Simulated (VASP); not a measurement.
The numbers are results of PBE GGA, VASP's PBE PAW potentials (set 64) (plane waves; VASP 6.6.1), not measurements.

A VASP calculation is set up with these files.

KPOINTS:
```
Automatic mesh
0
Gamma
5 5 1
0 0 0
```

### POSCAR
```
NaBr(100) slab
1.0
  4.2628002315   0.0000000000   0.0000000000
  0.0000000000   4.2628002315   0.0000000000
  0.0000000000   0.0000000000  27.2040327208
Br Na
4 4
Direct
  0.0000000000   0.5000000000   0.3337970000
  0.0000000000   0.5000000000   0.5554010000
  0.5000000000   0.0000000000   0.4445990000
  0.5000000000   0.0000000000   0.6662030000
  0.5000000000   0.0000000000   0.3337970000
  0.0000000000   0.5000000000   0.4445990000
  0.5000000000   0.0000000000   0.5554010000
  0.0000000000   0.5000000000   0.6662030000
```

**INCAR**
```
SYSTEM  =  NaBr(100) slab
PREC  =  Normal; ENCUT  =  400; LREAL  =  .False.
LASPH  =  .True.
EDIFF  =  1E-5; NELM  =  100; NELMIN  =  4
ALGO  =  Normal; LMAXMIX  =  4
ISMEAR  =  0; SIGMA  =  0.05
GGA  =  PE
IBRION  =  2; NSW  =  50; ISIF  =  2
EDIFFG  =  -0.03
LWAVE  =  .True.; LCHARG  =  .False.
DIPOL  =  0.5 0.5 0.5
LDIPOL  =  .True.; IDIPOL  =  3
```

POTCAR, in this order: Br Na_pv (PBE.64 set). Program: vasp_std.

Problem. What will the output report for the number of irreducible k-points (NKPTS), largest plane-wave count, number of space-group operations, FFT grid (NGX, NGY, NGZ)?

Solution. 
The number of irreducible k-points (NKPTS) is 6, the largest plane-wave count comes out as 9016 and the number of space-group operations is 16. The FFT grid (NGX, NGY, NGZ) comes out as 24 × 24 × 140.

The cell is a thin slab with vacuum, built from NaBr (rock salt): (100) face.
